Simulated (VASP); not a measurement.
# TiAu (Fm-3m) in VASP: notebook, part 2 of 2

VASP 6.6.1. The steps go on from the part before.

## Step 4: Single point, PBEsol

This run uses another cell than the first one, of 18.65 Å³/atom, 1.020 times its volume.

Input file INCAR:

```
ALGO = Normal
EDIFF = 1E-7
ENCUT = 520
GGA = PS
ISIF = 2
ISMEAR = 0
LASPH = True
LCHARG = False
LREAL = False
LWAVE = False
NBANDS = 18
NELM = 60
PREC = Accurate
SIGMA = 0.1
```

Input file KPOINTS:

```
k-points
0
Gamma
  8 8 8
```

Input file POSCAR:

```
TiAu
1.0
    0.0000000000      2.6520140334      2.6520140334
    2.6520140334      0.0000000000      2.6520140334
    2.6520140334      2.6520140334      0.0000000000
Ti Au
1 1
Direct
    0.0000000000      0.0000000000      0.0000000000
    0.5000000000      0.5000000000      0.5000000000
```

On the command line:

```console
> cat potpaw_PBE.64/Ti_sv/POTCAR potpaw_PBE.64/Au/POTCAR > POTCAR
> mpirun -np 1 vasp_std > vasp.out
```

It took 23 s on 1 thread of AMD EPYC 7R13 (Zen 3), shared host; peak memory 0.14 GiB.

The run converged. Its results:

```yaml
Free_energy: -12.2064 eV
Pressure: -0.2 GPa
Band_gap_on_the_k_mesh: none (metal or under the smearing width)
```

Levels at points of the mesh, in eV from the Fermi level:
```tsv
k point	band 8	band 9	band 10	band 11	band 12	band 13	band 14	band 15
(0.00, 0.00, 0.00)	-5.61	-5.61	-5.61	1.34	1.34	1.34	2.49	2.49
(0.50, 0.00, 0.00)	-4.53	-4.53	-3.25	-2.84	-0.52	-0.52	1.01	1.01
(0.50, 0.50, 0.00)	-4.33	-4.33	-4.12	-1.36	1.15	1.34	1.34	2.50
```

Caveat: the PAW data sets were made with another functional, which shifts forces and pressure a little. The run has no spin-orbit coupling, so splittings on Au are missing.

## Step 5: Single point, PBEsol

This run uses another cell than the first one, of 19.03 Å³/atom, 1.041 times its volume.

Input file INCAR:

```
SYSTEM = TiAu
ALGO     = Normal         ! electronic algorithm
EDIFF    = 1E-6           ! SCF threshold, eV
ENCUT    = 520            ! plane-wave cutoff, eV
GGA      = PS             ! functional
ISIF     = 2              ! what is computed and relaxed
ISMEAR   = 0              ! smearing method
LASPH    = .True.         ! aspherical terms in the spheres
LCHARG   = .False.        ! write CHGCAR
LREAL    = .False.        ! projectors in reciprocal space
LWAVE    = .False.        ! write WAVECAR
NBANDS   = 18             ! bands
NELM     = 60             ! most SCF steps
PREC     = Accurate       ! precision mode
SIGMA    = 0.1            ! smearing width, eV
```

Input file KPOINTS:

```
k-points
0
Gamma
  8 8 8
  0 0 0
```

Input file POSCAR:

```
TiAu
1.0
    0.0000000000      2.6695775521      2.6695775521
    2.6695775521      0.0000000000      2.6695775521
    2.6695775521      2.6695775521      0.0000000000
Ti Au
1 1
Direct
    0.0000000000      0.0000000000      0.0000000000
    0.5000000000      0.5000000000      0.5000000000
```

On the command line:

```console
> cat potpaw_PBE.64/Ti_sv/POTCAR potpaw_PBE.64/Au/POTCAR > POTCAR
> mpirun -np 1 vasp_std > vasp.out
```

Run time: 36 s. Hardware: 1 thread of AMD EPYC 7R13 (Zen 3), shared host; peak memory 0.14 GiB.

It converged, with:

| Property | Result |
| --- | --- |
| Free energy | -12.2004 eV |
| Pressure | -2.6 GPa |
| Band gap on the k mesh | none (metal or under the smearing width) |

Levels at points of the mesh, in eV from the Fermi level:
| k point | band 8 | band 9 | band 10 | band 11 | band 12 | band 13 | band 14 | band 15 |
| --- | --- | --- | --- | --- | --- | --- | --- | --- |
| (0.00, 0.00, 0.00) | -5.51 | -5.51 | -5.51 | 1.30 | 1.30 | 1.30 | 2.40 | 2.40 |
| (0.50, 0.00, 0.00) | -4.47 | -4.47 | -3.17 | -2.83 | -0.50 | -0.50 | 0.99 | 0.99 |
| (0.50, 0.50, 0.00) | -4.27 | -4.27 | -4.05 | -1.31 | 1.10 | 1.31 | 1.31 | 2.42 |

Caveat: the PAW data sets were made with another functional, which shifts forces and pressure a little. Spin-orbit coupling is left out, which matters for the levels of Au.

## Step 6: Single point, PBEsol

This run uses another cell than the first one, of 16.65 Å³/atom, 0.911 times its volume.

Input file INCAR:

```
PREC = Accurate
ENCUT = 520
EDIFF = 1E-7
ISMEAR = 0
SIGMA = 0.1
LREAL = False
LASPH = True
NELM = 100
ALGO = Normal
ISIF = 2
LWAVE = False
LCHARG = False
GGA = PS
NBANDS = 18
```

Input file KPOINTS:

```
Automatic mesh
0
Gamma
  8 8 8
```

Input file POSCAR:

```
TiAu
1.0
    3.2170502944      0.0000000000      0.0000000000
    0.0000000000      3.2170502944      0.0000000000
    0.0000000000      0.0000000000      3.2170502944
Ti Au
1 1
Direct
    0.0000000000      0.0000000000      0.0000000000
    0.5000000000      0.5000000000      0.5000000000
```

Potentials or basis: VASP PAW PBE potentials, release 64 (Ti_sv, Au).

On the command line:

```console
> cat potpaw_PBE.64/Ti_sv/POTCAR potpaw_PBE.64/Au/POTCAR > POTCAR
> mpirun -np 1 vasp_std > vasp.out
```

OUTCAR:

```text
PREC = Accurate
   ENCUT = 520
   EDIFF = 1E-7
   ISMEAR = 0
   LREAL = False
   LASPH = True
   NELM = 100
   ISIF = 2
   GGA = PS

 ion  position               nearest neighbor table
   1  0.000  0.000  0.000-   2 2.79   2 2.79   2 2.79   2 2.79   2 2.79   2 2.79   2 2.79   2 2.79

   2  0.500  0.500  0.500-   1 2.79   1 2.79   1 2.79   1 2.79   1 2.79   1 2.79   1 2.79   1 2.79

  LATTYP: Found a simple cubic cell.
 ALAT       =     3.2170502944

  Lattice vectors:

 A1 = (   3.2170502944,   0.0000000000,   0.0000000000)
[... 193 lines left out ...]
      6       3.1865      2.00000
[... 481 lines left out ...]
      5       3.2708      2.00000
      6       3.4718      2.00000
[... 10 lines left out ...]
     17      15.3623      0.00000
     18      17.9525      0.00000

 [... further k-points ...]
[... 5 lines left out ...]
  --------------------------------------------------------------------------------------
  -------------------------------------------------------------------------------------
  Total       -0.0332620     -0.0332620     -0.0332620      0.0000000      0.0000000     -0.0000000
  in kB       -1.6006080     -1.6006080     -1.6006080      0.0000000      0.0000000     -0.0000000
  external PRESSURE =      -1.6006080 kB  Pullay stress =       0.0000000 kB

 VOLUME and BASIS-vectors are now :
 -----------------------------------------------------------------------------
  energy-cutoff  :      520.00
  volume of cell :       33.29
      direct lattice vectors                 reciprocal lattice vectors
     3.217050294  0.000000000  0.000000000     0.310843757  0.000000000  0.000000000
     0.000000000  3.217050294  0.000000000     0.000000000  0.310843757  0.000000000
     0.000000000  0.000000000  3.217050294     0.000000000  0.000000000  0.310843757

 POSITION                                       TOTAL-FORCE (eV/Angst)
 -----------------------------------------------------------------------------------
      0.00000      0.00000      0.00000         0.000000      0.000000      0.000000
      1.60853      1.60853      1.60853         0.000000      0.000000      0.000000
 -----------------------------------------------------------------------------------
    total drift:                                0.000000      0.000000     -0.000000

  FREE ENERGIE OF THE ION-ELECTRON SYSTEM (eV)
  ---------------------------------------------------
  free  energy   TOTEN  =       -12.9455654245 eV

  energy  without entropy=      -12.9246310408  energy(sigma->0) =      -12.93509823
```

OSZICAR:

```text
N       E                     dE             d eps       ncg     rms          rms(c)
DAV:   1     0.194939079768E+03    0.19494E+03   -0.11709E+04  1268   0.141E+03
DAV:   2    -0.447981586372E+01   -0.19942E+03   -0.19376E+03  1284   0.373E+02
DAV:   3    -0.146860872394E+02   -0.10206E+02   -0.10066E+02  1662   0.833E+01
DAV:   4    -0.149584610828E+02   -0.27237E+00   -0.27110E+00  1498   0.118E+01
DAV:   5    -0.149665212605E+02   -0.80602E-02   -0.80580E-02  1564   0.190E+00    0.120E+01
DAV:   6    -0.131020308983E+02    0.18645E+01   -0.62057E+00  1360   0.251E+01    0.389E+00
DAV:   7    -0.129979225248E+02    0.10411E+00   -0.99318E-01  1342   0.906E+00    0.336E+00
DAV:   8    -0.129504647745E+02    0.47458E-01   -0.20496E-01  1416   0.421E+00    0.156E+00
DAV:   9    -0.129460697578E+02    0.43950E-02   -0.30833E-02  1444   0.213E+00    0.179E-01
DAV:  10    -0.129455322617E+02    0.53750E-03   -0.36113E-03  1422   0.588E-01    0.578E-02
DAV:  11    -0.129455720217E+02   -0.39760E-04   -0.31869E-04  1458   0.153E-01    0.220E-02
DAV:  12    -0.129455649638E+02    0.70579E-05   -0.26138E-05  1550   0.572E-02    0.124E-02
DAV:  13    -0.129455663440E+02   -0.13802E-05   -0.58610E-06  1334   0.223E-02    0.933E-03
DAV:  14    -0.129455654065E+02    0.93747E-06   -0.31406E-06  1342   0.170E-02    0.102E-03
DAV:  15    -0.129455654245E+02   -0.17982E-07   -0.33738E-08   776   0.186E-03
   1 F= -.12945565E+02 E0= -.12935098E+02  d E =-.209344E-01
```

Run time: 23 s. Hardware: 1 thread of AMD EPYC 7R13 (Zen 3), shared host; peak memory 0.12 GiB.

Results:

- Free energy: -12.9456 eV
- Pressure: -0.2 GPa
- Band gap on the k mesh: none (metal or under the smearing width)

Caveat: the PAW data sets were made with another functional, which shifts forces and pressure a little.

## Step 7: The runs side by side

| cell | gap on the mesh (eV) | pressure (GPa) |
| --- | --- | --- |
| Fm-3m, 18.28 Å³/atom | none | 2.5 |
| Fm-3m, 18.65 Å³/atom | none | -0.2 |
| Fm-3m, 19.03 Å³/atom | none | -2.6 |
| Pm-3m, 16.65 Å³/atom | none | -0.2 |

Alike in all rows: task single point; level PBEsol; potentials or basis VASP PAW PBE potentials, release 64 (Ti_sv, Au); no spin polarisation; k mesh 8 × 8 × 8; cutoff (eV) 520; smearing gaussian 0.1 eV.

Every run on the cell as given and a fine mesh finds a metal.

Caveats: the PAW data sets were made with another functional, which shifts forces and pressure a little.

Total energies depend on the potentials used, so only differences within one code and one set of settings carry meaning.
